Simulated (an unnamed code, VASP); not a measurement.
# MoSeS (2H-MoSSe bilayer, 2H (AA')): VASP beside the unnamed code

Wanted: the spread between two codes on one cell, functional and k mesh. Of the first pair: The structure shown is the start of the unnamed-code relaxation below; VASP solves that cell, so the two are compared at the walk's first step.

Method: plane waves, with VASP 6.6.1 beside it; PBE with D3(BJ), in the unnamed code.

### Step 1. Set-up

The cell holds 6 atoms: 2 Se, 2 Mo and 2 S. Cell: a = 3.250 Å, b = 3.250 Å, c = 43.472 Å, α = 90.0°, β = 90.0°, γ = 120.0°. Vacuum lies along c. The height across the vacuum is the one that the program set for its solve, not the one typed.

### Step 2. The unnamed code: relaxation, PBE with D3(BJ)

The unnamed code runs on its default PAW (the set named soft_2) files.

The two programs are compared at the cell with which this relaxation starts, whose forces are those of its first step.

input.yaml

```yaml
crystal:
  lattice:
    - [3.25, 0.0, 0.0]
    - [-1.625, 2.8145825623, 0.0]
    - [0.0, 0.0, 27.8361427565]
  atoms:
    - { symbol: Se, position: [0.3333333333, 0.6666666667, 0.3233206583] }
    - { symbol: Mo, position: [0.0, 0.0, 0.3882874707] }
    - { symbol: S, position: [0.3333333333, 0.6666666667, 0.4452151107] }
    - { symbol: Se, position: [0.0, 0.0, 0.5547848893] }
    - { symbol: Mo, position: [0.3333333333, 0.6666666667, 0.6197517018] }
    - { symbol: S, position: [0.0, 0.0, 0.6766793417] }
  periodic: [true, true, false]
kpoints:
  mp_grid: { grid: [12, 12, 1] }
hamiltonian:
  xc: pbe
  dispersion: d3bj
scf:
  occupations: { method: fermi_dirac, width: 0.05 }
  convergence: { dr2_threshold: 1.0e-09 }
relax:
  f_tol: 0.004
  max_steps: 90
  cell: {}
output:
  write_potential: true
  write_density: true
  volumetric_format: npy
```

Started as:

```console
$ dft run input.yaml --threads 8 --pin off --max-ram 12288MiB --backend cpu --events-out ev --progress --plain --runs-dir out
```

Numbers of over 12 decimals in the logs are rounded to 6 here.

The program printed:

```text
Warning: crystal.periodic: the lattice vector that does not repeat stood 0.000° off the slab's normal, 27.836 Å along it as the deck builds it. The run solves the slab on a vector along the normal, 43.472 Å long, with every atom where it was (on the deck's vector they left 18.00 Å outside them, and the widest stretch free of ions among them is 3.05 Å). A fractional position that the run reports is one of the run's ce [...]
Warning: relax.cell: scf.convergence.dr2_threshold = 1e-9 eV is looser than the 1.52488397385e-10 eV advised for a relaxation that steers and ends on the stress (1e-10 eV for each atom of the cell: 6, times the square of relax.cell.stress_2d_tol = 0.05 N/m over 19.8 Å (the atoms' height at the walk's start and 5 Å past either face), 2.521e-2 GPa, over a crystal's default 0.05). What an SCF threshold leaves in a stress goes as its square root, and in the free energy as the threshold itself, and one threshold admits the most on a small cell: [figures from the program's tests cut] Set scf.convergence.dr2_threshold to 1.52488397385e-10 eV or tighter. [rest of the remark cut]
crystal.periodic: the lattice vector that does not repeat stood 0.000° off the slab's normal, 27.836 Å along it as the deck builds it. The run solves the slab on a vector along the normal, 43.472 Å long, with every atom where it was (on the deck's vector they left 18.00 Å outside them, and the widest stretch free of ions among them is 3.05 Å). A fractional position that the run reports is one of the run's cell, which [...]
Engine: dft, x86_64-unknown-linux-gnu
Pseudopotentials: kind: paw
Pseudopotential: Se, paw, valence charge 16, recommended cutoff 420 eV (normal), Se.paw
Pseudopotential: Mo, paw, valence charge 14, recommended cutoff 420 eV (normal), Mo.paw
Pseudopotential: S, paw, valence charge 6, recommended cutoff 420 eV (normal), S.paw
Functional definition: PBE
  parameter kappa = 0.804
  parameter beta = 0.066725
  exchange = pbe_x(kappa = kappa, mu = beta*pi^2/3)
  correlation = pbe_c(beta = beta)
Crystal: 6 atoms, lattice volume = 397.658 Å³
[...]
SCF iter   9: F=-22661.265241 eV  HF=-22661.265241 eV  |F-HF|=1.24e-9  |Δ(HF+E_count)|=  8.51e-10  Δρ=3.05e-7  dr2=9.29e-10  ethr=1.39e-12  ⟨swp⟩=11.9  Hψ=7804  notcnv=0
SCF 5 converged in 9 iterations: F = -22661.265241 eV  dr2 = 9.29e-10
relax step   5: F+E_penalty+E_count = -22661.26524076 eV  Δ(F+E_penalty+E_count) = -2.314e-4 eV  max|allowed force component| = 1.241e-2 eV/Å  Δτ_max = 0.0089 Å  P = +0.013 N/m  Ω = 389.048 Å³  energy of the carried Pulay correction = +2.846e-4 eV  fix = [c, alpha, beta]  reactions: c +0.000 N/m  (9 SCF iters, accepted)
[...]
relax step   6: F+E_penalty+E_count = -22661.26525219 eV  Δ(F+E_penalty+E_count) = -1.143e-5 eV  max|allowed force component| = 2.705e-3 eV/Å  Δτ_max = 0.0022 Å  P = -0.012 N/m  Ω = 389.020 Å³  energy of the carried Pulay correction = +2.856e-4 eV  fix = [c, alpha, beta]  reactions: c -0.000 N/m  (8 SCF iters, accepted)
[...]
relax step   7: F+E_penalty+E_count = -22661.26494095 eV  Δ(F+E_penalty+E_count) = +3.112e-4 eV  max|allowed force component| = 2.668e-3 eV/Å  Δτ_max = 0.0000 Å  P = -0.010 N/m  Ω = 389.020 Å³  fix = [c, alpha, beta]  reactions: c -0.000 N/m  stress off target by 9.53e-3 N/m on what of the cell is left free  SCF on the basis re-selected at this cell (its energy is not comparable with the rows above)  (5 SCF iters)
basis re-selected at this cell: Δ(F+E_penalty+E_count) = +3.112e-4 eV, ΔP = +0.003 N/m vs the last step (what re-selecting the basis moved, of the pressure what is left beyond the Pulay correction that the steps carried, after the strain that the cell walked since its last selection, with what the two solves' SCF thresholds leave and, on support functions, any second-order correction that the steps lacked; it is no m [...]
SCF converged after 5 iterations
Free energy (F): -22661.264941 eV
Harris-Foulkes:  -22661.264941 eV  (|F-HF|=2.55e-10)
Internal energy: -22661.264931 eV  (E = F + TS)
E sigma→0 (E₀):  -22661.264936 eV
Entropy (-TS):   -0.000010 eV (-0.002 meV/atom)
Fermi energy:    -4.749942 eV
--- Per-component energies (eV) ---
  E_band       = -2194.030796
  E_kinetic    = 1336.623483
  E_local      = -374606.747615  (includes V_loc(G=0)·N_el)
  E_nonlocal   = -848.866619
  E_hartree    = 186308.474799
  E_xc         = -771.849729
  E_vxc        = -832.334905  (∫ρ·V_xc dr)
  E_paw        = -11425.583564  (= ΣΔE_a)
  E_vpaw       = 140.348816  (= ΣTr[D̂ρ^β])
  E_aug_tail   = -0.001109  (compensation charges beyond the density's cutoff)
  E_ewald      = 177349.046910
  E_disp       = -2.361488  (pairwise vdW)
  E_smearing   = -0.000010  (= −TS)
  E_closure    = -0.000000  (closes the sum)
  Σ components = -22661.264941   (vs F -22661.264941, Δ=0.00e0)
--- Forces (eV/Å), atoms counted from 1 ---
  atom   1  Se     0.00000000    -0.00000000     0.00254088
  atom   2  Mo     0.00000000     0.00000000    -0.00141666
  atom   3  S      0.00000000    -0.00000000    -0.00159666
  atom   4  Se     0.00000000     0.00000000     0.00266778
  atom   5  Mo    -0.00000000     0.00000000    -0.00037438
  atom   6  S     -0.00000000     0.00000000    -0.00182338
  max |Σ_I F_I| component: 2.42e-6 eV/Å
--- 2D stress c σ (N/m, compression-positive) ---
       -0.009527      -0.000000       0.000000
       -0.000000      -0.009527      -0.000000
        0.000000      -0.000000      -0.000000
  P = ½ c Tr σ = -0.0095 N/m
--- Band table (eV; the first three rows and the last of 19) ---
  k-point 0: bands = ["-66.7292", "-66.0888", "-53.3374", "-53.3374", "-53.2941", "-53.2941", "-53.2781", "-52.7085", "-52.7085", "-52.6703", "-52.6703", "-52.6562", "-40.8945", "-40.6708", "-40.6708", "-40.2525", "-40.0302", "-40.0302", "-20.2729", "-19.6620", "-18.9700", "-18.2876", "-11.6875", "-10.7707", "-8.3773", "-8.3773", "-8.2448", "-7.7200", "-7.7200", "-7.0872", "-7.0834", "-7.0834", "-6.4415", "-6.4415", "-5.7624", "-5.1389", "-3.0799", "-3.0799", "-2.7218", "-2.7218", "-2.4091", "-2.4091", "-2.0823", "-2.0823"]
  k-point 1: bands = ["-66.7271", "-66.0866", "-53.3374", "-53.3370", "-53.2942", "-53.2941", "-53.2779", "-52.7085", "-52.7082", "-52.6704", "-52.6704", "-52.6560", "-40.8897", "-40.6938", "-40.6760", "-40.2478", "-40.0532", "-40.0354", "-20.1706", "-19.5629", "-18.9154", "-18.2378", "-11.5690", "-10.6549", "-8.6907", "-8.3479", "-8.2991", "-7.9564", "-7.6394", "-7.3825", "-7.2204", "-6.9858", "-6.5807", "-6.4630", "-5.7308", "-5.2621", "-3.2332", "-3.0853", "-3.0108", "-2.7710", "-2.5803", "-2.4453", "-2.3265", "-2.1381"]
  k-point 2: bands = ["-66.7211", "-66.0807", "-53.3374", "-53.3360", "-53.2945", "-53.2942", "-53.2774", "-52.7085", "-52.7071", "-52.6708", "-52.6705", "-52.6555", "-40.8768", "-40.7564", "-40.6903", "-40.2348", "-40.1157", "-40.0497", "-19.8778", "-19.2811", "-18.7585", "-18.0959", "-11.2584", "-10.3621", "-9.2511", "-8.7992", "-8.4946", "-8.1676", "-7.9480", "-7.4992", "-7.4463", "-7.0921", "-6.8146", "-6.5516", "-5.9864", "-5.5848", "-3.7707", "-3.3217", "-3.2519", "-2.8892", "-2.6498", "-2.6068", "-2.4668", "-1.8367"]
  k-point 18: bands = ["-66.6924", "-66.0520", "-53.3343", "-53.3339", "-53.2959", "-53.2952", "-53.2750", "-52.7054", "-52.7050", "-52.6721", "-52.6715", "-52.6531", "-40.9238", "-40.8843", "-40.8145", "-40.2831", "-40.2437", "-40.1726", "-18.0557", "-17.8930", "-17.4451", "-17.2012", "-11.2408", "-10.5987", "-10.5874", "-10.0304", "-10.0304", "-9.4129", "-9.3633", "-9.1330", "-8.6103", "-8.4218", "-7.9262", "-7.4345", "-5.9531", "-5.3109", "-4.2635", "-3.6195", "-3.2697", "-2.5710", "-2.4108", "-1.9461", "-1.2226", "-0.6007"]
  the weakly bound empty levels are not read free of the cell's end (no_gap_told)
--- Relaxed structure (6 steps of the walk, 5 accepted, 1 SCFs on fresh bases) ---
  F+E_penalty+E_count = -22661.26494095 eV   max|allowed force component| = 2.668e-3 eV/Å   (the final SCF, on the basis selected at the relaxed cell)
  cell:  # Å, volume = 389.0204 Å³
    - [3.214509, 0, 0]
    - [-1.607254, 2.783846, 0]
    - [0, 0, 43.472286]
  atoms:
    - { symbol: Se, position: [0.333333, 0.666667, 0.211572] }
    - { symbol: Mo, position: [-3.700743415201777e-17, -7.401486831049789e-17, 0.250896] }
    - { symbol: S, position: [0.333333, 0.666667, 0.286154] }
    - { symbol: Se, position: [-3.700743415201777e-17, -7.401486831049789e-17, 0.354525] }
    - { symbol: Mo, position: [0.333333, 0.666667, 0.393837] }
    - { symbol: S, position: [-3.700743415201777e-17, -7.401486831049789e-17, 0.429123] }
```

Elapsed: 48 s, on 8 threads of Intel Xeon Platinum 8375C at 2.90GHz (Ice Lake), shared host; peak memory 1.3 GiB.

In the SCF lines HF is the Harris–Foulkes energy and dr2 the Hartree energy of the density residual, in eV; the loop may stop once dr2 is under the threshold and the program's other checks hold. Hψ counts applications of the Hamiltonian.

### Step 3. VASP: single point, PBE with D3(BJ), start cell, pair 1

The same cell, functional, mesh and smearing now go to VASP, with its own data sets.

Lines of VASP's logs that name or quote its potential files are left out.

INCAR

```
SYSTEM = MoSeS
PREC = Accurate
ENCUT = 400
EDIFF = 1E-06
NELM = 120
ISMEAR = -1
SIGMA = 0.05
LREAL = .FALSE.
ALGO = Normal
GGA = PE
IVDW = 12
NBANDS = 32
LASPH = .TRUE.
LORBIT = 11
LWAVE = .FALSE.
LCHARG = .FALSE.
ISIF = 2
LDIPOL = .TRUE.
IDIPOL = 3
DIPOL = 0.5 0.5 0.321
LVHAR = .TRUE.
GGA_COMPAT = .FALSE.
EFERMI = MIDGAP
NELMDL = -8
KPAR = 2
```

POSCAR

```
MoSeS
1.0
    3.2500000000      0.0000000000      0.0000000000
   -1.6250000000      2.8145830000      0.0000000000
    0.0000000000      0.0000000000     43.4722860000
Se Mo S
2 2 2
Direct
    0.3333332149      0.6666664298      0.2070284503
    0.0000000000      0.0000000000      0.3552394507
    0.0000000000      0.0000000000      0.2486279419
    0.3333332149      0.6666664298      0.3968389654
    0.3333332149      0.6666664298      0.2850798092
    0.0000000000      0.0000000000      0.4332908327
```

KPOINTS

```
Automatic mesh
0
Gamma
12 12 1
0 0 0
```

The projector-augmented-wave data sets are Se, Mo_sv and S (PBE family, release 64).

Started as:

```console
$ mpirun -np 2 vasp_std
```

The program printed:

```text
[banner, memory and clock lines left out]
running    2 mpi-ranks, on    1 nodes
 distrk:  each k-point on    1 cores,    2 groups
 distr:  one band on    1 cores,    1 groups

 POSCAR found type information on POSCAR SeMoS
 POSCAR found :  3 types and       6 ions
 LDA part: xc-table for (Slater+PW92), standard interpolation
 POSCAR, INCAR and KPOINTS ok, starting setup
 FFT: planning ... GRIDC
 FFT: planning ... GRID_SOFT
 FFT: planning ... GRID
 WAVECAR not read
 entering main loop
       N       E                     dE             d eps       ncg     rms          rms(c)
DAV:   1     0.377046742880E+03    0.37705E+03   -0.23229E+04  1600   0.104E+03
DAV:   2    -0.109805354492E+02   -0.38803E+03   -0.38208E+03  1672   0.269E+02
DAV:   3    -0.434556079801E+02   -0.32475E+02   -0.32238E+02  1512   0.734E+01
DAV:   4    -0.442503051912E+02   -0.79470E+00   -0.78914E+00  1536   0.121E+01
DAV:   5    -0.442780500877E+02   -0.27745E-01   -0.27710E-01  1592   0.206E+00
DAV:   6    -0.442788431766E+02   -0.79309E-03   -0.79229E-03  1592   0.358E-01
DAV:   7    -0.442788811940E+02   -0.38017E-04   -0.38009E-04  1640   0.654E-02
DAV:   8    -0.442788818427E+02   -0.64874E-06   -0.64827E-06  1336   0.722E-03    0.254E+01
DAV:   9    -0.426158257529E+02    0.16631E+01   -0.21361E+01  1304   0.244E+01    0.103E+01
DAV:  10    -0.422146535243E+02    0.40117E+00   -0.15092E+01  1400   0.184E+01    0.723E+00
DAV:  11    -0.415489969846E+02    0.66566E+00   -0.30883E+00  1408   0.899E+00    0.253E+00
DAV:  12    -0.415534077885E+02   -0.44108E-02   -0.29214E-01  1576   0.316E+00    0.130E+00
DAV:  13    -0.415389277201E+02    0.14480E-01   -0.65867E-02  1504   0.158E+00    0.533E-01
DAV:  14    -0.415379620935E+02    0.96563E-03   -0.21153E-02  1648   0.740E-01    0.231E-01
[...]
DAV:  24    -0.415376013866E+02   -0.13131E-04   -0.24925E-07   984   0.184E-03    0.319E-03
DAV:  25    -0.415376461536E+02   -0.44767E-04   -0.14009E-06  1056   0.416E-03    0.183E-03
DAV:  26    -0.415376523861E+02   -0.62325E-05   -0.22267E-07   920   0.168E-03    0.212E-03
DAV:  27    -0.415376588724E+02   -0.64863E-05   -0.10110E-07   920   0.116E-03    0.115E-03
DAV:  28    -0.415376632532E+02   -0.43808E-05   -0.10151E-07   912   0.102E-03    0.398E-04
DAV:  29    -0.415376647061E+02   -0.14529E-05   -0.24315E-08   848   0.464E-04    0.165E-04
DAV:  30    -0.415376666171E+02   -0.19110E-05   -0.62793E-08   896   0.513E-04    0.188E-04
DAV:  31    -0.415376670617E+02   -0.44457E-06   -0.12344E-08   848   0.298E-04
   1 F= -.43783566E+02 E0= -.43783549E+02  d E =-.347657E-04
```

Parts of OUTCAR (step 3):

```text
ion  position               nearest neighbor table
   1  0.333  0.667  0.207-   3 2.61   3 2.61   3 2.61
   2  0.000  0.000  0.355-   4 2.61   4 2.61   4 2.61
   3  0.000  0.000  0.249-   5 2.46   5 2.46   5 2.46   1 2.61   1 2.61   1 2.61
   4  0.333  0.667  0.397-   6 2.46   6 2.46   6 2.46   2 2.61   2 2.61   2 2.61
   5  0.333  0.667  0.285-   3 2.46   3 2.46   3 2.46
   6  0.000  0.000  0.433-   4 2.46   4 2.46   4 2.46

  LATTYP: Found a hexagonal cell.
 ALAT       =     3.2500000000
 C/A-ratio  =    13.3760880000

 Subroutine GETGRP returns: Found  6 space group operations
 (whereof  6 operations were pure point group operations)

The static configuration has the point symmetry C_3v.

 Found     19 irreducible k-points:

   k-points           NKPTS =     19   k-points in BZ     NKDIM =     19   number of bands    NBANDS=     32

   dimension x,y,z NGX =    24 NGY =   24 NGZ =  288
   dimension x,y,z NGXF=    48 NGYF=   48 NGZF=  576

   ENCUT  =  400.0 eV  29.40 Ry    5.42 a.u.   5.30  5.30 70.89*2*pi/ulx,y,z

   NELECT =      52.0000    total number of electrons

 k-points in reciprocal lattice and weights: Automatic mesh
   0.00000000  0.00000000  0.00000000       0.007
   0.08333333  0.00000000  0.00000000       0.042
   0.16666667  0.00000000  0.00000000       0.042
   0.25000000  0.00000000  0.00000000       0.042
   0.33333333  0.00000000  0.00000000       0.042
   0.41666667  0.00000000  0.00000000       0.042
   0.50000000  0.00000000  0.00000000       0.021
   0.08333333  0.08333333  0.00000000       0.042
   0.16666667  0.08333333  0.00000000       0.083
[...]
0.33333333  0.25000000  0.00000000       0.083
   0.33333333  0.33333333  0.00000000       0.014

 dipolmoment           0.000000      0.000000      0.071801 electrons x Angstroem

 average (electrostatic) potential at core
       1 -60.5479       2 -59.9103       3 -84.1092       4 -83.4575       5 -93.7176
       6 -93.0373

 E-fermi :  -1.4199

 k-point     1 :       0.0000    0.0000    0.0000
  band No.  band energies     occupation
    ...
     22      -3.3212      2.00000
     23      -2.6686      2.00000
     24      -2.6686      2.00000
     25      -2.3908      2.00000
     26      -1.8572      1.99968
     27       0.2658      0.00000
     28       0.2658      0.00000
     29       0.4635      0.00000
     30       0.4635      0.00000
     31       0.9470      0.00000
    ...

 k-point     2 :       0.0833    0.0000    0.0000
  band No.  band energies     occupation
    ...
     22      -3.3908      2.00000
     23      -2.8279      2.00000
     24      -2.7896      2.00000
     25      -2.3409      2.00000
     26      -1.9332      1.99993
     27       0.0365      0.00000
     28       0.1695      0.00000
     29       0.2673      0.00000
     30       0.4730      0.00000
     31       0.7194      0.00000
    ...

 k-point     3 :       0.1667    0.0000    0.0000
  band No.  band energies     occupation
    ...
     22      -3.6220      2.00000
     23      -3.0688      2.00000
     24      -2.9764      2.00000
     25      -2.6099      2.00000
     26      -2.1479      2.00000
     27      -0.5719      0.00000
     28      -0.0289      0.00000
     29       0.0072      0.00000
     30       0.3202      0.00000
     31       0.6490      0.00000
    ...

 Edisp (eV)   -2.24590

  Total      -4.92459    -4.92460    -9.43795     0.00000    -0.00000    -0.00000
  in kB     -19.84135   -19.84136   -38.02582     0.00000    -0.00000    -0.00000
  external pressure =      -25.90 kB  Pullay stress =        0.00 kB

  energy-cutoff  :      400.00
  volume of cell :      397.66
      direct lattice vectors                 reciprocal lattice vectors
     3.250000000  0.000000000  0.000000000     0.307692308  0.177646209  0.000000000
    -1.625000000  2.814583000  0.000000000     0.000000000  0.355292418  0.000000000
     0.000000000  0.000000000 43.472286000     0.000000000  0.000000000  0.023003161

 POSITION                                       TOTAL-FORCE (eV/Angst)
 -----------------------------------------------------------------------------------
      0.00000      1.87639      9.00000         0.000000     -0.000000      1.520920
      0.00000      0.00000     15.44307         0.000000     -0.000000      1.475784
      0.00000      0.00000     10.80842         0.000000     -0.000000     -0.392565
      0.00000      1.87639     17.25150        -0.000000      0.000000     -0.418380
      0.00000      1.87639     12.39307         0.000000     -0.000000     -1.079349
      0.00000      0.00000     18.83614         0.000000     -0.000000     -1.106411
 -----------------------------------------------------------------------------------
    total drift:                               -0.000000      0.001793     -0.000894

  FREE ENERGIE OF THE ION-ELECTRON SYSTEM (eV)
  ---------------------------------------------------
  free  energy   TOTEN  =       -43.7835660577 eV

  energy  without entropy=      -43.7835312921  energy(sigma->0) =      -43.78354867

 vacuum level on the upper side and lower side of the slab         4.153         2.733

 total charge
# of ion       s       p       d       tot
------------------------------------------
    1        1.482   2.286   0.052   3.820
    2        1.484   2.282   0.054   3.820
    3        2.264   6.177   3.846  12.286
    4        2.264   6.177   3.845  12.286
    5        1.364   2.306   0.000   3.670
    6        1.362   2.307   0.000   3.669
--------------------------------------------------
tot         10.220  21.534   7.797  39.551

[... 3 further parts left out ...]
```

[end of part 1 of 2]

[Lines on the potential files, build, host, timing and source positions are cut from VASP's logs without a mark.]

[Logs are printed without paths, hosts, clocks, repeated set-up lines and the standing remarks that a program may print on its own settings, such as how far it seeks lower states.]

[Hosts, paths, dates, database ids (printed as entryN), source tags and the programs' standing remarks are cut or masked in the printed files.]

[VASP runs that did not converge can be left out without a line of their own.]
